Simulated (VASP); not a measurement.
# Ba4HfZr3O12 (P1) in VASP: single point with PBEsol

Aim: the single point of Ba4HfZr3O12 with PBEsol.

Everything below comes from runs of VASP 6.6.1. Logs are shortened: lines on timing, memory, paths and dates and some standing lists are left out, and cuts for length are marked.

## (1) The cell of the first run

The typed cell holds 40 atoms: a = 8.348 Å, b = 8.348 Å, c = 8.348 Å, α = 90.00°, β = 90.00°, γ = 90.00°.

## (2) Single point, PBEsol

Contents of INCAR:

```
SYSTEM = Ba4HfZr3O12
ALGO = Normal
EDIFF = 1E-6
ENCUT = 600
GGA = PS
GGA_COMPAT = .FALSE.
ISIF = 2
ISMEAR = -1
ISYM = 0
LASPH = .TRUE.
LCHARG = .FALSE.
LREAL = Auto
LWAVE = .FALSE.
NBANDS = 184
NELM = 120
PREC = Accurate
SIGMA = 0.05
```

Contents of KPOINTS:

```
Automatic mesh
0
Gamma
  1 1 1
  0.25 0.25 0.25
```

Contents of POSCAR:

```
Ba4HfZr3O12
1.0
    8.3481669737      0.0000000000      0.0000000000
    0.0000000000      8.3481669737      0.0000000000
    0.0000000000      0.0000000000      8.3481669737
Ba Zr Hf O
8 6 2 24
Direct
    0.0001890000      0.0002160000      0.0002160000
    0.9998260000      0.0000040000      0.4998460000
    0.9995920000      0.4999600000      0.0004280000
    0.9999460000      0.4995120000      0.4993820000
    0.5001680000      0.0001370000      0.0005920000
    0.5007030000      0.9996780000      0.4995430000
    0.5007910000      0.4999770000      0.9999570000
    0.5003740000      0.5002100000      0.4999360000
    0.2502030000      0.2499060000      0.2499330000
    0.2501710000      0.2498900000      0.7499580000
    0.2501680000      0.7498340000      0.2499860000
    0.2502000000      0.7498870000      0.7499500000
    0.7501460000      0.2498310000      0.7499660000
    0.7503190000      0.7499230000      0.7499890000
    0.7500710000      0.2499120000      0.2499850000
    0.7501770000      0.7499280000      0.2500810000
    0.2611890000      0.2499010000      0.0001420000
    0.2391110000      0.2495060000      0.4998310000
    0.2390320000      0.7498860000      0.0001710000
    0.2619230000      0.7501970000      0.4998830000
    0.7393630000      0.2503380000      0.0009380000
    0.7608780000      0.2495750000      0.4990130000
    0.7612760000      0.7494810000      0.0009950000
    0.7388430000      0.7504270000      0.4990520000
    0.9992250000      0.2490210000      0.2393420000
    0.0000750000      0.2534330000      0.7610370000
    0.9992720000      0.7507790000      0.2616260000
    0.0000640000      0.7465330000      0.7383290000
    0.5011480000      0.2508040000      0.2607390000
    0.5003180000      0.2466150000      0.7390030000
    0.5011460000      0.7489000000      0.2391210000
    0.5003750000      0.7532670000      0.7612030000
    0.2508960000      0.9999250000      0.2497120000
    0.2467110000      0.9999220000      0.7501100000
    0.2492540000      0.4999350000      0.2499710000
    0.2535290000      0.4999300000      0.7500200000
    0.7494700000      0.9999120000      0.2493330000
    0.7536820000      0.9999780000      0.7505150000
    0.7510880000      0.4999440000      0.2504650000
    0.7469570000      0.4999700000      0.7495250000
```

Potentials or basis: VASP PAW PBE potentials, release 64 (Ba_sv, Zr_sv, Hf_pv, O).

Command:

```bash
> cat potpaw_PBE.64/Ba_sv/POTCAR potpaw_PBE.64/Zr_sv/POTCAR potpaw_PBE.64/Hf_pv/POTCAR potpaw_PBE.64/O/POTCAR > POTCAR
> mpirun -np 1 vasp_std > vasp.out
```

OUTCAR:

```text
SYSTEM = Ba4HfZr3O12
   EDIFF = 1E-6
   ENCUT = 600
   GGA = PS
   ISIF = 2
   ISMEAR = -1
   ISYM = 0
   LASPH = .TRUE.
   LREAL = Auto
   NELM = 120
   PREC = Accurate

 ion  position               nearest neighbor table
   1  0.000  0.000  0.000-  25 2.88  19 2.89  23 2.89  26 2.91  38 2.93  34 2.93  37 2.95  33 2.95
                            17 3.02  27 3.02  21 3.02  28 3.04   9 3.61  15 3.61  13 3.61  10 3.61
   2  1.000  0.000  0.500-  27 2.88  22 2.88  18 2.89  28 2.91  38 2.93  34 2.93  37 2.96  33 2.96
                            25 3.01  24 3.01  20 3.02  26 3.04  16 3.61  15 3.61  13 3.61  14 3.61
   3  1.000  0.500  0.000-  26 2.87  23 2.88  19 2.89  25 2.89  39 2.94  35 2.95  40 2.97  36 2.98
                            28 3.00  21 3.01  17 3.02  27 3.02  16 3.61  15 3.61  14 3.61  11 3.61
   4  1.000  0.500  0.499-  28 2.87  22 2.89  27 2.89  18 2.89  39 2.94  35 2.94  40 2.97  36 2.98
                            26 3.00  25 3.01  24 3.02  20 3.03  15 3.61   9 3.61  16 3.61  11 3.61
   5  0.500  0.000  0.001-  32 2.87  17 2.89  21 2.89  31 2.89  37 2.94  33 2.94  38 2.97  34 2.97
                            30 3.00  29 3.02  19 3.02  23 3.02  15 3.61   9 3.61  11 3.61  16 3.61
   6  0.501  1.000  0.500-  30 2.87  24 2.88  20 2.88  29 2.89  37 2.95  33 2.95  38 2.97  34 2.98
                            32 3.00  22 3.01  31 3.02  18 3.02  16 3.61  15 3.61  14 3.61  11 3.61
   7  0.501  0.500  1.000-  31 2.88  21 2.88  17 2.89  32 2.91  40 2.93  36 2.94  39 2.96  35 2.96
                            29 3.01  23 3.01  19 3.02  30 3.04  15 3.61  14 3.61  16 3.61  13 3.61
   8  0.500  0.500  0.500-  20 2.88  29 2.88  24 2.89  30 2.91  40 2.93  36 2.93  39 2.95  35 2.96
                            31 3.01  22 3.02  18 3.02  32 3.04  16 3.61  14 3.61  11 3.61  12 3.61
   9  0.250  0.250  0.250-  33 2.09  35 2.09  17 2.09  18 2.09  29 2.10  25 2.10   5 3.61   4 3.61
                             1 3.61   3 3.62   2 3.62   6 3.62   8 3.62   7 3.62
  10  0.250  0.250  0.750-  34 2.09  36 2.09  26 2.09  18 2.09  30 2.09  17 2.09   1 3.61   2 3.62
                             5 3.62   4 3.62   8 3.62   7 3.62   3 3.62   6 3.62
  11  0.250  0.750  0.250-  35 2.09  19 2.09  33 2.09  20 2.09  27 2.10  31 2.10   5 3.61   8 3.61
                             6 3.61   4 3.61   3 3.61   1 3.62   2 3.62   7 3.62
[... 32 lines left out ...]
  39  0.751  0.500  0.250-  16 2.09  15 2.09   4 2.94   3 2.94   8 2.95   7 2.96
  40  0.747  0.500  0.750-  14 2.09  13 2.09   8 2.93   7 2.93   4 2.97   3 2.97

IMPORTANT INFORMATION: All symmetrisations will be switched off!
NOSYMM: (Re-)initialisation of all symmetry stuff for point group C_1.

----------------------------------------------------------------------------------------

                                     Primitive cell

  volume of cell :     581.7995

  direct lattice vectors                    reciprocal lattice vectors
     8.348166974  0.000000000  0.000000000     0.119786775  0.000000000  0.000000000
     0.000000000  8.348166974  0.000000000     0.000000000  0.119786775  0.000000000
     0.000000000  0.000000000  8.348166974     0.000000000  0.000000000  0.119786775

  length of vectors
     8.348166974  8.348166974  8.348166974     0.119786775  0.119786775  0.119786775

  position of ions in fractional coordinates (direct lattice)
     0.000189000  0.000216000  0.000216000
     0.999826000  0.000004000  0.499846000
     0.999592000  0.499960000  0.000428000
     0.999946000  0.499512000  0.499382000
     0.500168000  0.000137000  0.000592000
     0.500703000  0.999678000  0.499543000
[... 32 lines left out ...]
     0.751088000  0.499944000  0.250465000
     0.746957000  0.499970000  0.749525000

  ion indices of the primitive-cell ions
   primitive index   ion index
                 1           1
                 2           2
                 3           3
                 4           4
                 5           5
                 6           6
[... 32 lines left out ...]
                39          39
                40          40

----------------------------------------------------------------------------------------

 KPOINTS: Automatic mesh

Automatic generation of k-mesh.
 Grid dimensions read from file:
 generate k-points for:    1    1    1

 Generating k-lattice:

  Cartesian coordinates                     Fractional coordinates (reciprocal lattice)
     0.119786775  0.000000000  0.000000000     1.000000000  0.000000000  0.000000000
     0.000000000  0.119786775  0.000000000     0.000000000  1.000000000  0.000000000
     0.000000000  0.000000000  0.119786775     0.000000000  0.000000000  1.000000000

  Length of vectors
     0.119786775  0.119786775  0.119786775

  Shift w.r.t. Gamma in fractional coordinates (k-lattice)
     0.250000000  0.250000000  0.250000000

 Subroutine IBZKPT returns following result:
 ===========================================

 Found      4 irreducible k-points:

 Following reciprocal coordinates:
            Coordinates               Weight
  0.250000  0.250000  0.250000      2.000000
 -0.250000  0.250000  0.250000      2.000000
 -0.250000 -0.250000  0.250000      2.000000
  0.250000 -0.250000  0.250000      2.000000
   k-points           NKPTS =      4   k-points in BZ     NKDIM =      4   number of bands    NBANDS=    184
   number of dos      NEDOS =    301   number of ions     NIONS =     40
   total plane-waves  NPLWV = 343000
   dimension x,y,z NGX =    70 NGY =   70 NGZ =   70
   dimension x,y,z NGXF=   140 NGYF=  140 NGZF=  140
   ions per type =               8   6   2  24
   NGX,Y,Z   is equivalent  to a cutoff of  13.94, 13.94, 13.94 a.u.
   NGXF,Y,Z  is equivalent  to a cutoff of  27.88, 27.88, 27.88 a.u.
 SYSTEM =  Ba4HfZr3O12
   PREC   = accura    normal or accurate (medium, high low for compatibility)
   ISTART =      0    job   : 0-new  1-cont  2-samecut
   ICHARG =      2    charge: 1-file 2-atom 10-const
   ISPIN  =      1    spin polarized calculation?
   LNONCOLLINEAR =      F non collinear calculations
   LSORBIT =      F    spin-orbit coupling
   LASPH  =      T    aspherical Exc in radial PAW
   ENCUT  =  600.0 eV  44.10 Ry    6.64 a.u.  16.67 16.67 16.67*2*pi/ulx,y,z
   NELM   =    120;   NELMIN=  2; NELMDL= -5     # of ELM steps
   EDIFF  = 0.1E-05   stopping-criterion for ELM
   LREAL  =      T    real-space projection
   EDIFFG = 0.1E-04   stopping-criterion for IOM
   NSW    =      0    number of steps for IOM
   IBRION =     -1    ionic relax: 0-MD 1-quasi-New 2-CG
   NFREE  =      0    steps in history (QN), initial steepest desc. (CG)
   ISIF   =      2    stress and relaxation
   ISYM   =      0    0-nonsym 1-usesym 2-fastsym
   POTIM  = 0.5000    time-step for ionic-motion
   TEBEG  =    0.0;   TEEND  =   0.0 temperature during run
   PSTRESS=    0.0 pullay stress
   NELECT =     316.0000    total number of electrons
   NUPDOWN=      -1.0000    fix difference up-down
   EMIN   =  10.00;   EMAX   =-10.00  energy-range for DOS
   EFERMI =   0.00;   METHOD = LEGACY
   ISMEAR =    -1;   SIGMA  =   0.05  broadening in eV -4-tet -1-fermi 0-gaus
   EFERMI_NEDOS =   21; number of points for ismear=-14 and -15
   IALGO  =     38    algorithm
   IMIX   =      4    mixing-type and parameters
     AMIX     =   0.40;   BMIX     =  1.00
     AMIX_MAG =   1.60;   BMIX_MAG =  1.00
  volume/ion in A,a.u.               =      14.54        98.15
  Fermi-wavevector in a.u.,A,eV,Ry     =   1.335712  2.524129 24.274505  1.784126
  Thomas-Fermi vector in A             =   2.464395
   LORBIT       =      0    0 simple, 1 ext, 2 COOP (PROOUT), +10 PAW based schemes
   GGA     = PS    functional components
   LHFCALC =     F    Hartree Fock is set to
   AEXX    =    0.0000 exact exchange contribution
   IVDW    =     0    specifies the selected vdW correction
   LEPSILON=     F    determine dielectric tensor
   LRPA    =     F    only Hartree local field effects (RPA)
 non-spin polarized calculation
  energy-cutoff  :      600.00
  volume of cell :      581.80
 maximum number of plane-waves:     19381
 NGX is ok and might be reduce to    70
   NGX = 33   NGY = 33   NGZ = 33

 number of electron     316.0000017 magnetization

 Free energy of the ion-electron system (eV)
  ---------------------------------------------------
  ext. energy  EPLUGINS =         0.00000000
  ---------------------------------------------------
  free energy    TOTEN  =      -352.88389011 eV

  energy without entropy =     -352.88389011  energy(sigma->0) =     -352.88389011

 E-fermi :   4.4741     XC(G=0): -11.0835

 val. band max:        3.1766381027   @ k =  -0.2500   0.2500   0.2500
 cond. band min:       7.2154374682   @ k =  -0.2500   0.2500   0.2500
 fundamental gap:      4.0387993655
 Fermi energy:         4.4740583964

 k-point     1 :       0.2500    0.2500    0.2500
  band No.  band energies     occupation
      1     -43.4799      2.00000
      2     -43.4771      2.00000
      3     -43.4770      2.00000
      4     -43.4742      2.00000
      5     -43.4525      2.00000
      6     -43.4499      2.00000
[... 162 lines left out ...]
    169       8.7304      0.00000
    170       8.7888      0.00000

 k-point     2 :      -0.2500    0.2500    0.2500
  band No.  band energies     occupation
      1     -43.4799      2.00000
      2     -43.4771      2.00000
      3     -43.4770      2.00000
      4     -43.4742      2.00000
      5     -43.4525      2.00000
      6     -43.4499      2.00000
[... 162 lines left out ...]
    169       8.7298      0.00000
    170       8.7884      0.00000

 k-point     3 :      -0.2500   -0.2500    0.2500
  band No.  band energies     occupation
      1     -43.4799      2.00000
      2     -43.4771      2.00000
      3     -43.4770      2.00000
      4     -43.4742      2.00000
      5     -43.4525      2.00000
      6     -43.4499      2.00000
[... 162 lines left out ...]
    169       8.7296      0.00000
    170       8.7845      0.00000

 k-point     4 :       0.2500   -0.2500    0.2500
  band No.  band energies     occupation
      1     -43.4799      2.00000
      2     -43.4771      2.00000
      3     -43.4770      2.00000
      4     -43.4742      2.00000
      5     -43.4525      2.00000
      6     -43.4499      2.00000
[... 162 lines left out ...]
    169       8.7292      0.00000
    170       8.7846      0.00000
 [bands above 170 left out]

------------------------ aborting loop because EDIFF is reached ----------------------------------------

  FORCE on cell =-STRESS in cart. coord.  units (eV):
  Direction    XX          YY          ZZ          XY          YZ          ZX
  --------------------------------------------------------------------------------------
  -------------------------------------------------------------------------------------
  Total        1.9912012      2.9904383      2.0924032      0.0111551      0.0624297      0.0042202
  in kB        5.4834305      8.2351601      5.7621237      0.0307193      0.1719209      0.0116218
  external PRESSURE =       6.4935714 kB  Pullay stress =       0.0000000 kB

 VOLUME and BASIS-vectors are now :
 -----------------------------------------------------------------------------
  energy-cutoff  :      600.00
  volume of cell :      581.80
      direct lattice vectors                 reciprocal lattice vectors
     8.348166974  0.000000000  0.000000000     0.119786775  0.000000000  0.000000000
     0.000000000  8.348166974  0.000000000     0.000000000  0.119786775  0.000000000
     0.000000000  0.000000000  8.348166974     0.000000000  0.000000000  0.119786775

 POSITION                                       TOTAL-FORCE (eV/Angst)
 -----------------------------------------------------------------------------------
      0.00158      0.00180      0.00180        -0.018392     -0.004482      0.014093
      8.34671      0.00003      4.17280         0.002469     -0.009621     -0.015819
      8.34476      4.17375      0.00357         0.005679      0.000513      0.001907
      8.34772      4.17001      4.16892        -0.011704      0.005148      0.002277
      4.17549      0.00114      0.00494         0.019171     -0.005877     -0.002990
      4.17995      8.34548      4.17027        -0.006130      0.003423     -0.001150
[... 32 lines left out ...]
      6.27021      4.17362      2.09092         0.005654     -0.004032     -0.005080
      6.23572      4.17383      6.25716        -0.004105     -0.005535      0.004808
 -----------------------------------------------------------------------------------
    total drift:                                0.030256     -0.017222     -0.005313

  FREE ENERGIE OF THE ION-ELECTRON SYSTEM (eV)
  ---------------------------------------------------
  free  energy   TOTEN  =      -352.8838901141 eV

  energy  without entropy=     -352.8838901141  energy(sigma->0) =     -352.88389011
```

Wall time 27 min (1 thread of Oxide Virtual Turin-like, shared host); peak memory 0.87 GiB.

Results:

- Free energy: -352.8839 eV
- Pressure: 0.6 GPa
- Largest force: 0.164 eV/Å
- Band gap on the k mesh: 4.04 eV

Forces on the atoms (eV/Å):
```
Ba  -0.018 -0.004  0.014
Ba   0.002 -0.010 -0.016
Ba   0.006  0.001  0.002
Ba  -0.012  0.005  0.002
Ba   0.019 -0.006 -0.003
Ba  -0.006  0.003 -0.001
Ba  -0.007  0.007  0.019
Ba   0.012 -0.012 -0.017
Zr   0.004  0.001  0.008
Zr   0.006  0.002 -0.004
Zr   0.002  0.005  0.004
Zr   0.006  0.003  0.003
Zr   0.006  0.005  0.000
Zr  -0.001  0.004  0.004
Hf   0.009  0.002  0.000
Hf   0.004  0.004 -0.009
O   -0.002 -0.003 -0.009
O    0.001  0.014  0.006
O   -0.007  0.001 -0.011
O   -0.008 -0.005  0.002
O    0.010  0.005  0.155
O   -0.006 -0.004 -0.153
O   -0.005 -0.004  0.152
O    0.012  0.003 -0.152
O   -0.162  0.004  0.004
O   -0.005 -0.008 -0.002
O   -0.162 -0.001 -0.022
O    0.007  0.006  0.012
O    0.153 -0.001 -0.008
O   -0.003  0.004  0.004
O    0.159  0.005  0.005
O   -0.004 -0.004  0.002
O    0.014 -0.002  0.000
O    0.001  0.000  0.004
O   -0.010 -0.007  0.006
O    0.001 -0.002 -0.006
O   -0.014  0.004  0.011
O   -0.003 -0.004 -0.007
O    0.006 -0.004 -0.005
O   -0.004 -0.006  0.005
```

Stress tensor (GPa, compression positive):
```
0.55 0.00 0.00
0.00 0.82 0.02
0.00 0.02 0.58
```

Caveat: the PAW data sets were made with another functional, which shifts forces and pressure a little; spin-orbit coupling is left out, which moves the levels of the heavy elements; a shifted mesh leaves out Γ, where band edges can lie.
